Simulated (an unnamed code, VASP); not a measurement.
# MoS2 in two plane-wave programs

Aim: how closely do two programs agree when they are given the same cell, functional and k mesh? The cell is taken from a series of runs on this material, whose earlier steps may have relaxed, scaled, displaced or heated it; both programs get it as it stands.

Method: plane waves, with VASP 6.6.1 beside it; PBEsol, in the unnamed code.

## (1) Set-up

The cell holds 3 atoms: 1 Mo and 2 S. Its edges and angles: a = 3.172 Å, b = 3.172 Å, c = 30.000 Å, α = 90.0°, β = 90.0°, γ = 120.0°. Vacuum lies along c.

As a file:

```cif
data_structure
_symmetry_space_group_name_H-M 'P 1'
_symmetry_Int_Tables_number 1
_cell_length_a 3.1720
_cell_length_b 3.1720
_cell_length_c 30.0000
_cell_angle_alpha 90.000
_cell_angle_beta 90.000
_cell_angle_gamma 120.000
_cell_volume 261.41
loop_
_atom_site_label
_atom_site_type_symbol
_atom_site_fract_x
_atom_site_fract_y
_atom_site_fract_z
_atom_site_occupancy
Mo1 Mo 0.33333 0.66667 0.33333 1
S2 S 0.66667 0.33333 0.38492 1
S3 S 0.66667 0.33333 0.28174 1
```

## (2) VASP: zone-centre phonons, PBEsol

Second derivatives magnify differences that forces hide, and they need a tight electronic threshold.

Lines of VASP's logs that name or quote its potential files are left out.

INCAR

```
SYSTEM = MoS2
PREC = Accurate
ENCUT = 500
EDIFF = 1E-08
NELM = 120
ISMEAR = 0
SIGMA = 0.01
LREAL = .FALSE.
ALGO = Normal
GGA = PS
NBANDS = 19
LASPH = .TRUE.
LORBIT = 11
LWAVE = .FALSE.
LCHARG = .FALSE.
ISIF = 2
IBRION = 8
GGA_COMPAT = .FALSE.
EFERMI = MIDGAP
NELMDL = -8
KPAR = 2
```

POSCAR

```
MoS2
1.0
    3.1720060648      0.0000000000      0.0000000000
   -1.5860030324      2.7470378331      0.0000000000
    0.0000000000      0.0000000000     30.0000000000
Mo S
1 2
Direct
    0.3333333333      0.6666666667      0.3333333333
    0.6666666666      0.3333333334      0.3849222402
    0.6666666666      0.3333333334      0.2817444263
```

KPOINTS

```
Automatic mesh
0
Gamma
12 12 1
0 0 0
```

The projector-augmented-wave data sets are Mo_sv and S (PBE family, release 64).

Run with:

```
$ mpirun -np 2 vasp_std
```

Numbers of over 12 decimals in the logs are rounded to 6 here.

The log of the run:

```text
[banner, memory and clock lines left out]
running    2 mpi-ranks, on    1 nodes
 distrk:  each k-point on    1 cores,    2 groups
 distr:  one band on    1 cores,    1 groups

 POSCAR found type information on POSCAR MoS
 POSCAR found :  2 types and       3 ions
|                                                                             |
|               ----> ADVICE to this user running VASP <----                  |
|                                                                             |
|     You enforced a specific xc type in the INCAR file but a different       |
|     [... a line on the potential file left out ...]
|     I HOPE YOU KNOW WHAT YOU ARE DOING!                                     |
|                                                                             |

 LDA part: xc-table for (Slater+PW92), standard interpolation
 POSCAR, INCAR and KPOINTS ok, starting setup
 FFT: planning ... GRIDC
 FFT: planning ... GRID_SOFT
 FFT: planning ... GRID
 WAVECAR not read
 entering main loop
       N       E                     dE             d eps       ncg     rms          rms(c)
DAV:   1     0.152902380405E+03    0.15290E+03   -0.12776E+04  1018   0.100E+03
DAV:   2    -0.105467609870E+02   -0.16345E+03   -0.15906E+03  1008   0.215E+02
DAV:   3    -0.247323443368E+02   -0.14186E+02   -0.14114E+02   965   0.584E+01
DAV:   4    -0.249146576029E+02   -0.18231E+00   -0.18156E+00   936   0.754E+00
DAV:   5    -0.249187587493E+02   -0.41011E-02   -0.41005E-02   983   0.109E+00
DAV:   6    -0.249189028904E+02   -0.14414E-03   -0.14414E-03   973   0.184E-01
DAV:   7    -0.249189084519E+02   -0.55615E-05   -0.55613E-05  1003   0.325E-02
DAV:   8    -0.249189087491E+02   -0.29719E-06   -0.29713E-06   981   0.692E-03    0.253E+01
DAV:   9    -0.237992709972E+02    0.11196E+01   -0.10630E+01   772   0.203E+01    0.879E+00
DAV:  10    -0.236260718597E+02    0.17320E+00   -0.51462E+00   794   0.131E+01    0.604E+00
DAV:  11    -0.234195749801E+02    0.20650E+00   -0.10698E+00   803   0.639E+00    0.158E+00
DAV:  12    -0.234199521928E+02   -0.37721E-03   -0.40876E-02   925   0.123E+00    0.871E-01
DAV:  13    -0.234158157268E+02    0.41365E-02   -0.21970E-02   822   0.961E-01    0.138E-01
DAV:  14    -0.234155419424E+02    0.27378E-03   -0.76444E-04   812   0.196E-01    0.555E-02
[...]
DAV:  23    -0.234159652977E+02   -0.72044E-05   -0.18542E-07   750   0.131E-03    0.545E-04
DAV:  24    -0.234159700471E+02   -0.47494E-05   -0.13708E-07   847   0.932E-04    0.507E-04
DAV:  25    -0.234159716112E+02   -0.15641E-05   -0.22229E-08   819   0.475E-04    0.219E-04
DAV:  26    -0.234159723265E+02   -0.71532E-06   -0.50438E-09   714   0.244E-04    0.158E-04
DAV:  27    -0.234159725220E+02   -0.19545E-06   -0.19879E-10   666   0.985E-05    0.690E-05
DAV:  28    -0.234159725767E+02   -0.54692E-07    0.53147E-10   548   0.586E-05    0.321E-05
DAV:  29    -0.234159725868E+02   -0.10135E-07    0.75833E-10   487   0.229E-05    0.160E-05
DAV:  30    -0.234159725911E+02   -0.42769E-08    0.73398E-10   463   0.218E-05
   1 F= -.23415973E+02 E0= -.23415973E+02  d E =0.000000E+00
 Linear response reoptimize wavefunctions to high precision
DAV:   1    -0.234159725920E+02   -0.93632E-09    0.76531E-10   513   0.973E-06
DAV:   2    -0.234159725920E+02   -0.32742E-10    0.77998E-10   499   0.339E-06
 Linear response DOF=           4
 Linear response progress:
  Degree of freedom:   1/  4
       N       E                     dE             d eps       ncg     rms          rms(c)
RMM:   1    -0.770147420515E+00   -0.77015E+00    0.36637E+00  3086   0.202E+01
RMM:   2    -0.566334249385E+00    0.20381E+00   -0.27558E-01  4226   0.350E+00    0.194E-01
RMM:   3    -0.565297892340E+00    0.10364E-02   -0.77846E-03  5311   0.533E-01    0.107E-01
RMM:   4    -0.564108300338E+00    0.11896E-02   -0.86755E-04  6145   0.179E-01    0.355E-02
RMM:   5    -0.563950115041E+00    0.15819E-03   -0.82870E-05  6401   0.521E-02    0.717E-03
RMM:   6    -0.564025699393E+00   -0.75584E-04   -0.33783E-05  5881   0.178E-02    0.194E-03
RMM:   7    -0.564056651016E+00   -0.30952E-04   -0.21645E-05  6209   0.728E-03    0.994E-04
RMM:   8    -0.564061060202E+00   -0.44092E-05   -0.14444E-05  6331   0.321E-03    0.402E-04
RMM:   9    -0.564057848208E+00    0.32120E-05   -0.72522E-06  6175   0.173E-03    0.134E-04
RMM:  10    -0.564060683190E+00   -0.28350E-05   -0.46955E-06  6028   0.921E-04    0.525E-05
RMM:  11    -0.564061519654E+00   -0.83646E-06   -0.20279E-06  6473   0.504E-04    0.258E-05
RMM:  12    -0.564062051426E+00   -0.53177E-06   -0.12452E-06  6451   0.305E-04    0.903E-06
RMM:  13    -0.564062281270E+00   -0.22984E-06   -0.74005E-07  6620   0.194E-04    0.321E-06
RMM:  14    -0.564062290217E+00   -0.89474E-08   -0.41835E-07  6610   0.131E-04    0.359E-06
RMM:  15    -0.564062356234E+00   -0.66017E-07   -0.24563E-07  6380   0.102E-04    0.291E-06
RMM:  16    -0.564062413045E+00   -0.56811E-07   -0.12414E-07  6458   0.847E-05    0.191E-06
RMM:  17    -0.564062508610E+00   -0.95565E-07   -0.78797E-08  6252   0.770E-05    0.177E-06
RMM:  18    -0.564062451317E+00    0.57293E-07   -0.40328E-08  5840   0.696E-05    0.990E-07
RMM:  19    -0.564062463868E+00   -0.12551E-07   -0.35286E-08  5240   0.639E-05    0.751E-07
RMM:  20    -0.564062471000E+00   -0.71322E-08   -0.23160E-08  5027   0.620E-05    0.607E-07
 first order change of Fermi-energy  -0.31335E-03
 force on displaced ion       1 direction 1 : -20.555   0.000   0.000
 Linear response progress:
  Degree of freedom:   2/  4
       N       E                     dE             d eps       ncg     rms          rms(c)
RMM:   1    -0.960658991682E+00   -0.96066E+00    0.41801E+00   834   0.204E+01
RMM:   2    -0.762378826431E+00    0.19828E+00   -0.28827E-01  1093   0.334E+00    0.201E-01
RMM:   3    -0.760864268728E+00    0.15146E-02   -0.69091E-03  1244   0.528E-01    0.124E-01
RMM:   4    -0.759552487703E+00    0.13118E-02   -0.55993E-04  1438   0.169E-01    0.619E-02
RMM:   5    -0.759164072650E+00    0.38842E-03    0.94009E-05  1573   0.513E-02    0.879E-03
RMM:   6    -0.759271167786E+00   -0.10710E-03    0.12623E-05  1294   0.167E-02    0.548E-03
RMM:   7    -0.759282840665E+00   -0.11673E-04   -0.73546E-07  1382   0.589E-03    0.177E-03
RMM:   8    -0.759294731013E+00   -0.11890E-04    0.90672E-06  1398   0.276E-03    0.102E-03
RMM:   9    -0.759297319224E+00   -0.25882E-05    0.37610E-07  1455   0.105E-03    0.352E-04
RMM:  10    -0.759297336959E+00   -0.17735E-07   -0.10577E-06  1480   0.478E-04    0.131E-04
RMM:  11    -0.759297286443E+00    0.50516E-07    0.19912E-07  1311   0.373E-04    0.737E-05
RMM:  12    -0.759296950433E+00    0.33601E-06   -0.12513E-08  1410   0.208E-04    0.522E-05
RMM:  13    -0.759296944919E+00    0.55144E-08   -0.80664E-08  1360   0.229E-04    0.245E-05
 first order change of Fermi-energy   0.16044E-03
 force on displaced ion       1 direction 3 :   0.000   0.000 -30.916
 Linear response progress:
  Degree of freedom:   3/  4
       N       E                     dE             d eps       ncg     rms          rms(c)
RMM:   1    -0.105641647481E+00   -0.10564E+00   -0.12684E-01  6951   0.177E+00
RMM:   2    -0.912236366535E-01    0.14418E-01   -0.11616E-02  4741   0.554E-01    0.125E-01
RMM:   3    -0.915743713865E-01   -0.35073E-03   -0.47297E-04  4846   0.124E-01    0.709E-02
RMM:   4    -0.918169694159E-01   -0.24260E-03   -0.66001E-05  4935   0.492E-02    0.141E-02
RMM:   5    -0.918001509258E-01    0.16818E-04   -0.35490E-06  5261   0.107E-02    0.577E-03
RMM:   6    -0.917798291238E-01    0.20322E-04   -0.44334E-07  5108   0.392E-03    0.190E-03
RMM:   7    -0.917892139593E-01   -0.93848E-05    0.13461E-08  5023   0.140E-03    0.498E-04
RMM:   8    -0.917887977338E-01    0.41623E-06    0.28241E-07  5320   0.371E-04    0.141E-04
RMM:   9    -0.917881770830E-01    0.62065E-06    0.19004E-07  5203   0.154E-04    0.414E-05
RMM:  10    -0.917879089767E-01    0.26811E-06    0.20014E-07  5204   0.117E-04    0.154E-05
RMM:  11    -0.917880134038E-01   -0.10443E-06    0.73782E-08  5421   0.833E-05    0.530E-06
RMM:  12    -0.917880495239E-01   -0.36120E-07    0.23136E-07  5608   0.751E-05    0.124E-06
RMM:  13    -0.917880503573E-01   -0.83343E-09    0.19423E-07  5331   0.697E-05    0.750E-07
RMM:  14    -0.917880465064E-01    0.38509E-08    0.23075E-07  4299   0.687E-05    0.396E-07
RMM:  15    -0.917880470343E-01   -0.52796E-09    0.19151E-07  3965   0.686E-05    0.120E-07
RMM:  16    -0.917880467517E-01    0.28260E-09    0.19194E-07  3778   0.686E-05    0.267E-07
RMM:  17    -0.917880471108E-01   -0.35904E-09    0.22306E-07  3597   0.685E-05    0.202E-07
RMM:  18    -0.917880470688E-01    0.41951E-10    0.16976E-07  3609   0.685E-05    0.162E-07
RMM:  19    -0.917880478434E-01   -0.77462E-09    0.17882E-07  3779   0.685E-05    0.177E-07
RMM:  20    -0.917880475362E-01    0.30726E-09    0.18744E-07  3694   0.685E-05    0.199E-07
RMM:  21    -0.917880476787E-01   -0.14254E-09    0.20400E-07  3701   0.685E-05    0.640E-08
 first order change of Fermi-energy   0.14750E-03
 force on displaced ion       2 direction 1 :  -9.866   0.000   0.000
 Linear response progress:
  Degree of freedom:   4/  4
       N       E                     dE             d eps       ncg     rms          rms(c)
RMM:   1    -0.173643117985E+00   -0.17364E+00   -0.11905E-01  1792   0.187E+00
RMM:   2    -0.156444651931E+00    0.17198E-01   -0.14425E-02  1219   0.602E-01    0.353E-01
RMM:   3    -0.156537339680E+00   -0.92688E-04   -0.11133E-03  1154   0.181E-01    0.259E-01
RMM:   4    -0.156732870669E+00   -0.19553E-03   -0.43197E-04  1133   0.119E-01    0.581E-02
RMM:   5    -0.156676451535E+00    0.56419E-04   -0.18288E-04  1121   0.823E-02    0.277E-02
RMM:   6    -0.156693381761E+00   -0.16930E-04   -0.11326E-05  1191   0.212E-02    0.603E-03
RMM:   7    -0.156696430099E+00   -0.30483E-05   -0.87525E-07  1282   0.558E-03    0.299E-03
RMM:   8    -0.156699532157E+00   -0.31021E-05   -0.35775E-08  1246   0.141E-03    0.125E-03
RMM:   9    -0.156702862391E+00   -0.33302E-05   -0.10684E-08  1200   0.831E-04    0.516E-04
RMM:  10    -0.156705595548E+00   -0.27332E-05   -0.31147E-08  1283   0.455E-04    0.182E-04
RMM:  11    -0.156708310980E+00   -0.27154E-05   -0.37908E-08  1244   0.492E-04    0.189E-04
RMM:  12    -0.156709900636E+00   -0.15897E-05   -0.79299E-08  1295   0.310E-04    0.664E-05
RMM:  13    -0.156710787512E+00   -0.88688E-06   -0.99636E-08  1286   0.205E-04    0.380E-05
RMM:  14    -0.156710932480E+00   -0.14497E-06   -0.60904E-08  1356   0.165E-04    0.323E-05
[...]
RMM:  18    -0.156710995313E+00    0.75263E-10   -0.15299E-07  1378   0.796E-05    0.252E-06
RMM:  19    -0.156711006180E+00   -0.10867E-07   -0.85987E-08  1287   0.729E-05    0.129E-06
RMM:  20    -0.156711008522E+00   -0.23419E-08   -0.12942E-07  1269   0.714E-05    0.725E-07
RMM:  21    -0.156711009063E+00   -0.54128E-09   -0.14882E-07  1236   0.678E-05    0.833E-07
RMM:  22    -0.156711008949E+00    0.11439E-09   -0.12873E-07  1201   0.665E-05    0.133E-07
RMM:  23    -0.156711009056E+00   -0.10711E-09   -0.11137E-07  1148   0.657E-05    0.139E-07
RMM:  24    -0.156711009234E+00   -0.17786E-09   -0.12822E-07  1064   0.655E-05    0.156E-07
RMM:  25    -0.156711009143E+00    0.90745E-10   -0.14904E-07  1065   0.654E-05    0.132E-07
 first order change of Fermi-energy   0.19568E+00
 force on displaced ion       2 direction 3 :   0.000   0.000 -17.396
 Linear response finished
```

OUTCAR, selected parts (step 2):

```text
ion  position               nearest neighbor table
   1  0.333  0.667  0.333-   2 2.40   2 2.40   2 2.40   3 2.40   3 2.40   3 2.40
   2  0.667  0.333  0.385-   1 2.40   1 2.40   1 2.40
   3  0.667  0.333  0.282-   1 2.40   1 2.40   1 2.40

  LATTYP: Found a hexagonal cell.
 ALAT       =     3.1720060648
 C/A-ratio  =     9.4577372764

 Subroutine GETGRP returns: Found 12 space group operations
 (whereof  6 operations were pure point group operations)

The static configuration has the point symmetry C_3v.
 The point group associated with its full space group is D_3h.

 Found     19 irreducible k-points:

   k-points           NKPTS =     19   k-points in BZ     NKDIM =     19   number of bands    NBANDS=     19

   dimension x,y,z NGX =    24 NGY =   24 NGZ =  224
   dimension x,y,z NGXF=    48 NGYF=   48 NGZF=  448

   ENCUT  =  500.0 eV  36.75 Ry    6.06 a.u.   5.78  5.78 54.70*2*pi/ulx,y,z

   NELECT =      26.0000    total number of electrons

 k-points in reciprocal lattice and weights: Automatic mesh
   0.00000000  0.00000000  0.00000000       0.007
   0.08333333  0.00000000  0.00000000       0.042
   0.16666667 -0.00000000  0.00000000       0.042
   0.25000000 -0.00000000  0.00000000       0.042
   0.33333333  0.00000000  0.00000000       0.042
   0.41666667 -0.00000000  0.00000000       0.042
   0.50000000 -0.00000000  0.00000000       0.021
   0.08333333  0.08333333  0.00000000       0.042
   0.16666667  0.08333333  0.00000000       0.083
[...]
0.33333333  0.25000000  0.00000000       0.083
   0.33333333  0.33333333  0.00000000       0.014

 average (electrostatic) potential at core
       1 -84.6533       2 -94.5997       3 -94.5997

  Total       -0.9164575     -0.9164575     -0.0198116      0.0000000      0.0000000      0.0000000
  in kB       -5.6169814     -5.6169814     -0.1214258      0.0000000      0.0000000      0.0000000
  external PRESSURE =      -3.7851295 kB  Pullay stress =       0.0000000 kB

  energy-cutoff  :      500.00
  volume of cell :      261.41
      direct lattice vectors                 reciprocal lattice vectors
     3.172006065  0.000000000  0.000000000     0.315257909  0.182014239  0.000000000
    -1.586003032  2.747037833  0.000000000     0.000000000  0.364028477  0.000000000
     0.000000000  0.000000000 30.000000000     0.000000000  0.000000000  0.033333333

 POSITION                                       TOTAL-FORCE (eV/Angst)
 -----------------------------------------------------------------------------------
     -0.00000      1.83136     10.00000         0.000000      0.000000      0.000000
      1.58600      0.91568     11.54767        -0.000000      0.000000      0.001041
      1.58600      0.91568      8.45233        -0.000000     -0.000000     -0.001041
 -----------------------------------------------------------------------------------
    total drift:                                0.000001     -0.000000      0.000074

 Eigenvectors and eigenvalues of the dynamical matrix
 ----------------------------------------------------

   1 f  =   14.021917 THz    88.102305 2PiTHz  467.720818 cm-1    57.989965 meV
             X         Y         Z           dx          dy          dz
     -0.000000  1.831359 10.000000    -0.000000    0.000000   -0.632895
      1.586003  0.915679 11.547667     0.000000   -0.000000    0.547468
      1.586003  0.915679  8.452333     0.000000   -0.000000    0.547468

   2 f  =   12.137583 THz    76.262681 2PiTHz  404.866175 cm-1    50.196986 meV
             X         Y         Z           dx          dy          dz
     -0.000000  1.831359 10.000000    -0.000000    0.000000    0.000000
      1.586003  0.915679 11.547667     0.000000   -0.000000    0.707107
      1.586003  0.915679  8.452333     0.000000   -0.000000   -0.707107

   3 f  =   11.437182 THz    71.861935 2PiTHz  381.503334 cm-1    47.300364 meV
             X         Y         Z           dx          dy          dz
     -0.000000  1.831359 10.000000    -0.000015    0.632686   -0.000000
      1.586003  0.915679 11.547667     0.000013   -0.547589   -0.000000
      1.586003  0.915679  8.452333     0.000013   -0.547589    0.000000

   4 f  =   11.437182 THz    71.861935 2PiTHz  381.503334 cm-1    47.300364 meV
             X         Y         Z           dx          dy          dz
     -0.000000  1.831359 10.000000     0.632686    0.000015   -0.000000
      1.586003  0.915679 11.547667    -0.547589   -0.000013    0.000000
      1.586003  0.915679  8.452333    -0.547589   -0.000013   -0.000000

   5 f  =    8.481930 THz    53.293535 2PiTHz  282.926716 cm-1    35.078426 meV
             X         Y         Z           dx          dy          dz
     -0.000000  1.831359 10.000000     0.000000    0.000000   -0.000000
      1.586003  0.915679 11.547667     0.000004   -0.707107    0.000000
      1.586003  0.915679  8.452333    -0.000004    0.707107   -0.000000

   6 f  =    8.481930 THz    53.293535 2PiTHz  282.926716 cm-1    35.078426 meV
             X         Y         Z           dx          dy          dz
     -0.000000  1.831359 10.000000    -0.000000    0.000000    0.000000
      1.586003  0.915679 11.547667    -0.707107   -0.000004   -0.000000
      1.586003  0.915679  8.452333     0.707107    0.000004    0.000000

   7 f/i=    0.001259 THz     0.007913 2PiTHz    0.042007 cm-1     0.005208 meV
             X         Y         Z           dx          dy          dz
     -0.000000  1.831359 10.000000    -0.000000    0.000000   -0.774237
      1.586003  0.915679 11.547667    -0.000000    0.000000   -0.447525
      1.586003  0.915679  8.452333    -0.000000    0.000000   -0.447525

   8 f/i=    0.004118 THz     0.025873 2PiTHz    0.137355 cm-1     0.017030 meV
             X         Y         Z           dx          dy          dz
     -0.000000  1.831359 10.000000     0.637241   -0.440037   -0.000000
      1.586003  0.915679 11.547667     0.368135   -0.254210   -0.000000
      1.586003  0.915679  8.452333     0.368135   -0.254210   -0.000000

   9 f/i=    0.004118 THz     0.025873 2PiTHz    0.137355 cm-1     0.017030 meV
             X         Y         Z           dx          dy          dz
     -0.000000  1.831359 10.000000     0.440037    0.637241    0.000000
      1.586003  0.915679 11.547667     0.254210    0.368135    0.000000
      1.586003  0.915679  8.452333     0.254210    0.368135    0.000000

 ELASTIC MODULI CONTR FROM IONIC RELAXATION (kBar)
 Direction    XX          YY          ZZ          XY          YZ          ZX
 --------------------------------------------------------------------------------
 XX         -78.2856    -55.9907   -195.0289     -0.0000     -0.0000      0.0000
 YY         -55.9907    -78.2856   -195.0289      0.0000      0.0000     -0.0000
 ZZ        -195.0289   -195.0289   -566.5375     -0.0000     -0.0000     -0.0000
 XY          -0.0000      0.0000     -0.0000    -11.1474      0.0000      0.0000
 YZ          -0.0000      0.0000     -0.0000      0.0000   -297.0264     -0.0000
 ZX           0.0000     -0.0000     -0.0000      0.0000     -0.0000   -236.0755
 --------------------------------------------------------------------------------
```

(Part 1 of 2 ends here.)

[Lines on the potential files, build, host, timing and source positions are cut from VASP's logs without a mark.]

[Logs are printed without paths, hosts, clocks, repeated set-up lines and the standing remarks that a program may print on its own settings, such as how far it seeks lower states.]

[Hosts, paths, dates, database ids (printed as entryN), source tags and the programs' standing remarks are cut or masked in the printed files.]

[VASP runs that did not converge can be left out without a line of their own.]
